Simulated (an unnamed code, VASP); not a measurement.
## Cross-check of Mg2Ir between VASP and the unnamed code

Aim: how closely do two programs agree when they are given the same cell, functional and k mesh? The cell is generated by rule, not measured, and may not be a known phase. The cell is taken from a series of runs on this material, whose earlier steps may have relaxed, scaled, displaced or heated it; both programs get it as it stands.

Calculated with the unnamed code; plane waves, with VASP 6.6.1 beside it; PBEsol.

The structure was built from a prototype and need not be the compound's stable phase.

### Step 1. Set-up

It takes space group Fm-3m (No. 225, cubic). Conventional cell: a = 6.156 Å, b = 6.156 Å, c = 6.156 Å, α = 90.00°, β = 90.00°, γ = 90.00°. Nearest to Mg lie 4 Ir at 2.67 Å. Ir has 8 Mg at 2.67 Å nearest. Farther neighbours are not listed.

### Step 2. The unnamed code: relaxation of cell and atoms, PBEsol

The unnamed code runs on its default PAW (the set named soft_2) files.

The relaxed volume is the usual yardstick between codes: in a stiff, nearly cubic crystal its relative difference is about their pressure difference at one cell divided by the bulk modulus.

Input file input.yaml:

```yaml
crystal:
  lattice:
    - [0.0, 3.0778048331, 3.0778048331]
    - [3.0778048331, 0.0, 3.0778048331]
    - [3.0778048331, 3.0778048331, 0.0]
  atoms:
    - { symbol: Mg, position: [0.75, 0.75, 0.75] }
    - { symbol: Mg, position: [0.25, 0.25, 0.25] }
    - { symbol: Ir, position: [0.0, 0.0, 0.0] }
kpoints:
  mp_grid: { grid: [10, 10, 10] }
hamiltonian:
  xc: pbesol
scf:
  occupations: { method: gaussian, width: 0.1 }
output:
  forces: true
  stress: true
  eigenvalues: true
  write_density: true
  write_potential: true
  elf: true
  volumetric_format: npy
relax:
  adjacent_minimum: "off"
  f_tol: 0.005
  max_steps: 80
  cell: { stress_tol: 0.05 }
```

On the command line:

```sh
> dft run input.yaml --threads 8 --pin off --max-ram 14336MiB --backend cpu --events-out ev --progress --plain --runs-dir out
```

Numbers of over 12 decimals in the logs are rounded to 6 here.

The program printed:

```text
Engine: dft, aarch64-unknown-linux-gnu
Pseudopotentials: kind: paw
Pseudopotential: Mg, paw, valence charge 10, recommended cutoff 420 eV (normal), Mg.paw
Pseudopotential: Ir, paw, valence charge 17, recommended cutoff 420 eV (normal), Ir.paw
Functional definition: PBEsol
  exchange = pbesol_x
  correlation = pbesol_c
Crystal: 3 atoms, lattice volume = 58.311 Å³
Basis set: ecut = 420 eV, 1139 PW (Γ), exchange–correlation on 60×60×60 points (8 copies of the dense FFT grid, shifted against one another)
Bands: 23, of which v1, the nominal top of the filled ones, is band 19 counted from 1 (18 counted from 0)
Symmetry: 48 space group operations
Space group: Fm-3m (ITA 225), of the structure as read, at distance tolerance 3.9e-5 Å
k-points: 47 of 1000
Non-local potential: Mg, projectors of the file, l = 0: 3, l = 1: 2, l = 2: 1
Non-local potential: Ir, projectors of the file, l = 0: 3, l = 1: 2, l = 2: 2, l = 3: 1
PAW form: soft (Blöchl's): semilocal exchange-correlation on the pseudo side does not see the compensation charge
PAW frozen core: Mg, regenerated for the run's functional, and the local potential with it (the file was generated under x = pbe(κ = 0.804, μ = 0.219515), c = pbe(β = 0.066725))
PAW frozen core: Ir, regenerated for the run's functional, and the local potential with it (the file was generated under x = pbe(κ = 0.804, μ = 0.219515), c = pbe(β = 0.066725))
PAW one-centre angular grid: Mg, 110 points (default); XC on 64 Gauss nodes
PAW one-centre angular grid: Ir, 590 points (default); XC on 64 Gauss nodes
Initial density: superposition of atomic densities (neutral atoms: chi_scale 0, normalization atom), corrected by the library's trained network
Initial wavefunctions: pseudopotential atomic-orbital guess
Functional: x = pbesol(κ = 0.804, μ = 0.123457), c = pbesol(β = 0.046)
SCF iter   1: F=—  HF=-15623.110350 eV  |F-HF|=—  |Δ(HF+E_count)|=         —  Δρ=3.58e-3  dr2=5.48e-3  ethr=1.77e-3  ⟨swp⟩=5.0  Hψ=4295  notcnv=0
preconditioner: auto → LDOS  [metal: Δε(μ)=0.091 eV  Ē_g=6.431 eV  σ=0.100 eV  W_gap=0.46  n_scr=14 (ndim 8)  ℏωp=17.5 eV  f_vac=0.014  D(μ)=1.48/eV (n_scr^D=14)  β→1.0]
SCF iter   2: F=—  HF=-15623.110619 eV  |F-HF|=—  |Δ(HF+E_count)|=   2.69e-4  Δρ=1.40e-3  dr2=9.50e-4  ethr=1.48e-5  ⟨swp⟩=2.0  Hψ=2279  notcnv=0
SCF iter   3: F=—  HF=-15623.110250 eV  |F-HF|=—  |Δ(HF+E_count)|=   3.68e-4  Δρ=2.90e-4  dr2=5.79e-5  ethr=2.57e-6  ⟨swp⟩=2.0  Hψ=1886  notcnv=0
SCF iter   4: F=—  HF=-15623.110230 eV  |F-HF|=—  |Δ(HF+E_count)|=   2.03e-5  Δρ=5.25e-5  dr2=1.09e-6  ethr=1.56e-7  ⟨swp⟩=2.0  Hψ=1318  notcnv=0
SCF iter   5: F=—  HF=-15623.110230 eV  |F-HF|=—  |Δ(HF+E_count)|=   1.36e-7  Δρ=1.25e-5  dr2=1.34e-7  ethr=2.95e-9  ⟨swp⟩=2.0  Hψ=1884  notcnv=0
SCF iter   6: F=-15623.110230 eV  HF=-15623.110230 eV  |F-HF|=3.70e-9  |Δ(HF+E_count)|=   6.34e-9  Δρ=4.00e-6  dr2=1.17e-8  ethr=2.70e-10  ⟨swp⟩=8.1  Hψ=5588  notcnv=0
SCF 1 converged in 6 iterations: F = -15623.110230 eV  dr2 = 1.17e-8
  greatest PAW one-centre occupation: 1.000 electrons in one spin orbital (limit 2), on the Mg atom at site 1 (counted from 0), in its partial waves of l = 0
relax step   1: F+E_penalty+E_count = -15623.11022969 eV  Δ(F+E_penalty+E_count) = +0.000e0 eV  max|allowed force component| = 3.855e-18 eV/Å  Δτ_max = 0.0000 Å  P = -0.037 GPa  Ω = 58.311 Å³  (6 SCF iters, dr2 threshold 1.00e-7 eV, accepted)
Initial density: handed on by an earlier stage of this run
Initial wavefunctions: pseudopotential atomic-orbital guess (no wavefunctions were taken with the density)
iter 1 solved again at ethr=8.29e-8 eV; its pass at ethr=3.10e-3 eV (dr2=3.07e-5 eV) is discarded
SCF iter   1: F=—  HF=-15623.110239 eV  |F-HF|=—  |Δ(HF+E_count)|=         —  Δρ=4.15e-6  dr2=1.27e-8  ethr=8.29e-8  ⟨swp⟩=3.1  Hψ=6966  notcnv=0
preconditioner: auto → LDOS  [metal: Δε(μ)=0.081 eV  Ē_g=6.447 eV  σ=0.100 eV  W_gap=0.42  n_scr=14 (ndim 8)  ℏωp=17.5 eV  f_vac=0.014  D(μ)=1.51/eV (n_scr^D=14)  β→1.0]
SCF iter   2: F=—  HF=-15623.110230 eV  |F-HF|=—  |Δ(HF+E_count)|=   9.40e-6  Δρ=1.86e-6  dr2=2.45e-9  ethr=3.44e-11  ⟨swp⟩=2.7  Hψ=2027  notcnv=0
SCF iter   3: F=—  HF=-15623.110230 eV  |F-HF|=—  |Δ(HF+E_count)|=  1.46e-10  Δρ=1.14e-6  dr2=1.02e-9  ethr=6.62e-12  ⟨swp⟩=2.0  Hψ=1810  notcnv=0
SCF iter   4: F=-15623.110230 eV  HF=-15623.110230 eV  |F-HF|=7.28e-12  |Δ(HF+E_count)|=  1.95e-10  Δρ=1.25e-7  dr2=1.26e-11  ethr=1.00e-12  ⟨swp⟩=4.8  Hψ=5092  notcnv=0
SCF 2 converged in 4 iterations: F = -15623.110230 eV  dr2 = 1.26e-11
relax step   2: F+E_penalty+E_count = -15623.11022970 eV  Δ(F+E_penalty+E_count) = -3.134e-9 eV  max|allowed force component| = 4.626e-18 eV/Å  Δτ_max = 0.0000 Å  P = -0.036 GPa  Ω = 58.311 Å³  stress off target by 3.65e-2 GPa  SCF on the basis re-selected at this cell (its energy is not comparable with the rows above)  (4 SCF iters)
basis re-selected at this cell: Δ(F+E_penalty+E_count) = -3.134e-9 eV, ΔP = +0.000 GPa vs the last step (what re-selecting the basis moved, of the pressure what is left beyond the Pulay correction that the steps carried, after the strain that the cell walked since its last selection, with what the two solves' SCF thresholds leave and, on support functions, any second-order correction that the steps lacked; it is no m [...]
SCF converged after 4 iterations
Free energy (F): -15623.110230 eV
Harris-Foulkes:  -15623.110230 eV  (|F-HF|=7.28e-12)
Internal energy: -15623.102674 eV  (E = F + TS)
E sigma→0 (E₀):  -15623.106452 eV
Entropy (-TS):   -0.007555 eV (-2.518 meV/atom)
Fermi energy:    9.132097 eV
--- Per-component energies (eV) ---
  E_band       = -940.083860
  E_kinetic    = 778.241629
  E_local      = -5038.611486  (includes V_loc(G=0)·N_el)
  E_nonlocal   = 271.662161
  E_hartree    = 1855.260785
  E_xc         = -323.444982
  E_vxc        = -373.574620  (∫ρ·V_xc dr)
  E_paw        = -9651.532842  (= ΣΔE_a)
  E_vpaw       = -288.323271  (= ΣTr[D̂ρ^β])
  E_aug_tail   = 0.000062  (compensation charges beyond the density's cutoff)
  E_ewald      = -3515.061011
  E_core_change = 0.383009  (= ΣΔE_core)
  E_smearing   = -0.007555  (= −TS)
  E_closure    = -0.000000  (closes the sum)
  Σ components = -15623.110230   (vs F -15623.110230, Δ=0.00e0)
--- Forces (eV/Å), atoms counted from 1 ---
  atom   1  Mg     0.00000000     0.00000000     0.00000000
  atom   2  Mg    -0.00000000    -0.00000000     0.00000000
  atom   3  Ir     0.00000000     0.00000000     0.00000000
  max |Σ_I F_I| component: 6.94e-18 eV/Å
--- Stress (GPa, compression-positive) ---
       -0.036491      -0.000000       0.000000
       -0.000000      -0.036491       0.000000
        0.000000       0.000000      -0.036491
  P = ⅓ Tr σ = -0.0365 GPa (-0.365 kbar)
--- Band table (eV; the first three rows and the last of 47) ---
  k-point 0: bands = [... 15 lower, 7.1743, 8.0699, 8.0699, 14.5912, 14.5912, 14.5912, 17.2736, 17.5929]
  k-point 1: bands = [... 15 lower, 7.2114, 8.0565, 8.0565, 13.4502, 14.4616, 14.4616, 16.9320, 17.7475]
  k-point 2: bands = [... 15 lower, 7.2939, 8.0498, 8.0498, 11.6293, 14.0845, 14.0845, 16.5417, 17.4190]
  k-point 46: bands = [... 15 lower, 7.0417, 8.1980, 8.4237, 9.0525, 9.7206, 10.8748, 16.1327, 16.9205]
--- Relaxed structure (1 steps of the walk, 1 accepted, 1 SCFs on fresh bases) ---
  F+E_penalty+E_count = -15623.11022970 eV   max|allowed force component| = 4.626e-18 eV/Å   (the final SCF, on the basis selected at the relaxed cell)
  cell:  # Å, volume = 58.3114 Å³
    - [0.0, 3.0778048331, 3.0778048331]
    - [3.0778048331, 0.0, 3.0778048331]
    - [3.0778048331, 3.0778048331, 0.0]
  atoms:
    - { symbol: Mg, position: [0.750000, 0.750000, 0.750000] }
    - { symbol: Mg, position: [0.25, 0.25, 0.25] }
    - { symbol: Ir, position: [0.0, 0.0, 0.0] }
```

Elapsed: 1.1 s, on 8 threads of Arm Neoverse V2, shared host; peak memory 0.4 GiB.

### Step 3. VASP: relaxation of cell and atoms, PBEsol

The same cell, functional, mesh and smearing now go to VASP, with its own data sets.

Lines of VASP's logs that name or quote its potential files are left out.

Input file INCAR:

```
SYSTEM = Mg2Ir
PREC = Accurate
ENCUT = 600
EDIFF = 1E-07
NELM = 120
ISMEAR = 0
SIGMA = 0.1
LREAL = .FALSE.
ALGO = Normal
GGA = PS
NBANDS = 12
LASPH = .TRUE.
LORBIT = 11
LWAVE = .FALSE.
LCHARG = .FALSE.
ISIF = 3
IBRION = 2
NSW = 80
EDIFFG = -0.005
GGA_COMPAT = .FALSE.
NELMIN = 4
KPAR = 2
```

Input file POSCAR:

```
Mg2Ir
1.0
    0.0000000000      3.0778050000      3.0778050000
    3.0778050000      0.0000000000      3.0778050000
    3.0778050000      3.0778050000      0.0000000000
Mg Ir
2 1
Direct
    0.7500000000      0.7500000000      0.7500000000
    0.2500000000      0.2500000000      0.2500000000
    0.0000000000      0.0000000000      0.0000000000
```

Input file KPOINTS:

```
Automatic mesh
0
Gamma
10 10 10
0 0 0
```

Potentials, in the order of the species: Mg and Ir (PBE family, release 64).

On the command line:

```sh
> mpirun -np 2 vasp_std
```

The program printed:

```text
[banner, memory and clock lines left out]
running    2 mpi-ranks, on    1 nodes
 distrk:  each k-point on    1 cores,    2 groups
 distr:  one band on    1 cores,    1 groups

 POSCAR found type information on POSCAR MgIr
 POSCAR found :  2 types and       3 ions
|                                                                             |
|               ----> ADVICE to this user running VASP <----                  |
|                                                                             |
|     You enforced a specific xc type in the INCAR file but a different       |
|     [... a line on the potential file left out ...]
|     I HOPE YOU KNOW WHAT YOU ARE DOING!                                     |
|                                                                             |

 LDA part: xc-table for (Slater+PW92), standard interpolation
 POSCAR, INCAR and KPOINTS ok, starting setup
 FFT: planning ... GRIDC
 FFT: planning ... GRID_SOFT
 FFT: planning ... GRID
 WAVECAR not read
 entering main loop
       N       E                     dE             d eps       ncg     rms          rms(c)
DAV:   1     0.624572647623E+02    0.62457E+02   -0.52632E+03  1128   0.971E+02
DAV:   2    -0.923184234625E+01   -0.71689E+02   -0.61009E+02  1128   0.194E+02
DAV:   3    -0.133773403104E+02   -0.41455E+01   -0.40179E+01  1424   0.489E+01
DAV:   4    -0.134277951042E+02   -0.50455E-01   -0.50413E-01  1392   0.595E+00
DAV:   5    -0.134286154729E+02   -0.82037E-03   -0.82026E-03  1416   0.775E-01    0.410E+00
DAV:   6    -0.133396178565E+02    0.88998E-01   -0.24351E-02  1380   0.180E+00    0.223E+00
DAV:   7    -0.132892972567E+02    0.50321E-01   -0.49273E-02  1244   0.269E+00    0.423E-01
DAV:   8    -0.132893109340E+02   -0.13677E-04   -0.21528E-03  1456   0.333E-01    0.910E-02
DAV:   9    -0.132891852111E+02    0.12572E-03   -0.45508E-04  1420   0.236E-01    0.254E-02
DAV:  10    -0.132891876777E+02   -0.24666E-05   -0.26918E-05  1476   0.453E-02    0.757E-03
DAV:  11    -0.132891874110E+02    0.26662E-06   -0.27176E-06  1472   0.153E-02    0.145E-03
DAV:  12    -0.132891874123E+02   -0.12642E-08   -0.13988E-07   828   0.450E-03
   1 F= -.13289187E+02 E0= -.13285469E+02  d E =-.132892E+02
 curvature:   0.00 expect dE= 0.000E+00 dE for cont linesearch  0.000E+00
 trial: gam= 0.00000 g(F)=  0.223E-50 g(S)=  0.124E-04 ort = 0.000E+00 (trialstep = 0.100E+01)
 search vector abs. value=  0.124E-04
 bond charge predicted
       N       E                     dE             d eps       ncg     rms          rms(c)
DAV:   1    -0.132892821953E+02   -0.94784E-04   -0.14717E-03  1344   0.495E-01    0.689E-02
DAV:   2    -0.132892174017E+02    0.64794E-04   -0.10124E-03  1504   0.296E-01    0.401E-02
DAV:   3    -0.132891914165E+02    0.25985E-04   -0.12039E-04  1444   0.107E-01    0.455E-03
DAV:   4    -0.132891909948E+02    0.42168E-06   -0.32815E-06  1268   0.110E-02    0.135E-03
DAV:   5    -0.132891908949E+02    0.99845E-07   -0.26507E-07   824   0.509E-03
   2 F= -.13289191E+02 E0= -.13285471E+02  d E =-.348265E-05
 trial-energy change:   -0.000003  1 .order   -0.000004   -0.000012    0.000004
 step:   0.7004(harm=  0.7453)  dis= 0.00000  next Energy=   -13.289192 (dE=-0.413E-05)
 reached required accuracy - stopping structural energy minimisation
```

Parts of OUTCAR (step 3):

```text
ion  position               nearest neighbor table
   1  0.750  0.750  0.750-   3 2.67   3 2.67   3 2.67   3 2.67   2 3.08   2 3.08   2 3.08   2 3.08
                             2 3.08   2 3.08
   2  0.250  0.250  0.250-   3 2.67   3 2.67   3 2.67   3 2.67   1 3.08   1 3.08   1 3.08   1 3.08
                             1 3.08   1 3.08
   3  0.000  0.000  0.000-   1 2.67   1 2.67   1 2.67   2 2.67   2 2.67   2 2.67   1 2.67   2 2.67

  LATTYP: Found a face centered cubic cell.
 ALAT       =     6.1556100000

 Subroutine GETGRP returns: Found 48 space group operations
 (whereof 48 operations were pure point group operations)

The static configuration has the point symmetry O_h .

 Found     47 irreducible k-points:

   k-points           NKPTS =     47   k-points in BZ     NKDIM =     47   number of bands    NBANDS=     12

   dimension x,y,z NGX =    36 NGY =   36 NGZ =   36
   dimension x,y,z NGXF=    72 NGYF=   72 NGZF=   72

   ENCUT  =  600.0 eV  44.10 Ry    6.64 a.u.   8.69  8.69  8.69*2*pi/ulx,y,z

   NELECT =      13.0000    total number of electrons

 k-points in reciprocal lattice and weights: Automatic mesh
   0.00000000  0.00000000  0.00000000       0.001
   0.10000000  0.00000000  0.00000000       0.008
   0.20000000  0.00000000  0.00000000       0.008
   0.30000000  0.00000000  0.00000000       0.008
   0.40000000  0.00000000  0.00000000       0.008
   0.50000000  0.00000000  0.00000000       0.004
   0.10000000  0.10000000  0.00000000       0.006
   0.20000000  0.10000000  0.00000000       0.024
   0.30000000  0.10000000  0.00000000       0.024
[...]
-0.30000000  0.40000000  0.20000000       0.024
  -0.30000000  0.50000000  0.20000000       0.012

 average (electrostatic) potential at core
       1 -36.9354       2 -36.9354       3 -53.3263

 E-fermi :   3.0010

 k-point     1 :       0.0000    0.0000    0.0000
  band No.  band energies     occupation
    ...
      2       1.0456      2.00000
      3       1.0456      2.00000
      4       1.0456      2.00000
      5       1.9468      2.00000
      6       1.9468      2.00000
      7       8.4485      0.00000
      8       8.4485      0.00000
      9       8.4485      0.00000
     10      11.2198      0.00000
     11      11.4629      0.00000
    ...

 k-point     2 :       0.1000    0.0000    0.0000
  band No.  band energies     occupation
    ...
      2       1.0002      2.00000
      3       1.0828      2.00000
      4       1.0828      2.00000
      5       1.9334      2.00000
      6       1.9334      2.00000
      7       7.3103      0.00000
      8       8.3195      0.00000
      9       8.3195      0.00000
     10      10.8416      0.00000
     11      11.6267      0.00000
    ...

 k-point     3 :       0.2000    0.0000    0.0000
  band No.  band energies     occupation
    ...
      2       0.8808      2.00000
      3       1.1657      2.00000
      4       1.1657      2.00000
      5       1.9266      2.00000
      6       1.9266      2.00000
      7       5.4914      0.00000
      8       7.9451      0.00000
      9       7.9451      0.00000
     10      10.4421      0.00000
     11      11.3025      0.00000
    ...

  Total       -0.0054761     -0.0054761     -0.0054761     -0.0000000      0.0000000      0.0000000
  in kB       -0.1503454     -0.1503454     -0.1503454     -0.0000000      0.0000000      0.0000000
  external PRESSURE =      -0.1503454 kB  Pullay stress =       0.0000000 kB

  energy-cutoff  :      600.00
  volume of cell :       58.36
      direct lattice vectors                 reciprocal lattice vectors
    -0.000000000  3.078597967  3.078597967    -0.162411593  0.162411593  0.162411593
     3.078597967 -0.000000000  3.078597967     0.162411593 -0.162411593  0.162411593
     3.078597967  3.078597967  0.000000000     0.162411593  0.162411593 -0.162411593

 POSITION                                       TOTAL-FORCE (eV/Angst)
 -----------------------------------------------------------------------------------
      4.61790      4.61790      4.61790         0.000000      0.000000     -0.000000
      1.53930      1.53930      1.53930        -0.000000     -0.000000     -0.000000
      3.07860     -0.00000      3.07860        -0.000000      0.000000      0.000000
 -----------------------------------------------------------------------------------
    total drift:                               -0.000000      0.000000      0.000000

  FREE ENERGIE OF THE ION-ELECTRON SYSTEM (eV)
  ---------------------------------------------------
  free  energy   TOTEN  =       -13.2891908949 eV

  energy  without entropy=      -13.2817517295  energy(sigma->0) =      -13.28547131

 reached required accuracy - stopping structural energy minimisation

 total charge
# of ion       s       p       d       tot
------------------------------------------
    1        0.222   0.148   0.035   0.405
    2        0.222   0.148   0.035   0.405
    3        0.744   0.233   7.408   8.385
--------------------------------------------------
tot          1.187   0.530   7.478   9.195

[... 3 further parts left out ...]
```

CONTCAR:

```
Mg2Ir
   1.00000000000000
    -0.0000000000000000    3.0785979669072634    3.0785979669072634
     3.0785979669072634   -0.0000000000000000    3.0785979669072634
     3.0785979669072634    3.0785979669072634    0.0000000000000000
  Mg              Ir
     2     1
Direct
     0.7500000000000000    0.7500000000000000    0.7500000000000000
     0.2500000000000000    0.2500000000000000    0.2500000000000000
     0.0000000000000000    1.0000000000000000    0.0000000000000000
```

### Step 4. Comparison

Known differences besides the potentials themselves: the data sets hold 37 valence electrons in the unnamed code (on its default PAW (the set named soft_2) files) and 13 in VASP; the cutoff is 420 eV in the unnamed code and 600 eV in VASP; the unnamed code makes its cores anew for this functional, VASP keeps those of its PBE data sets; the unnamed code adds a Pulay correction to the stress that steers its cell, VASP none. Total energies have different zeros and are not compared.

Compared:

```csv
quantity,unnamed code,VASP,difference
volume (Å³),58.31,58.36,-0.08 %
"edge a after relaxation, in the typed setting (Å)",4.353,4.354,-0.03 %
```

(Continued in part 2 of 2.)

[Lines on the potential files, build, host, timing and source positions are cut from VASP's logs without a mark.]

[Logs are printed without paths, hosts, clocks, repeated set-up lines and the standing remarks that a program may print on its own settings, such as how far it seeks lower states.]

[Hosts, paths, dates, database ids (printed as entryN), source tags and the programs' standing remarks are cut or masked in the printed files.]

[VASP runs that did not converge can be left out without a line of their own.]
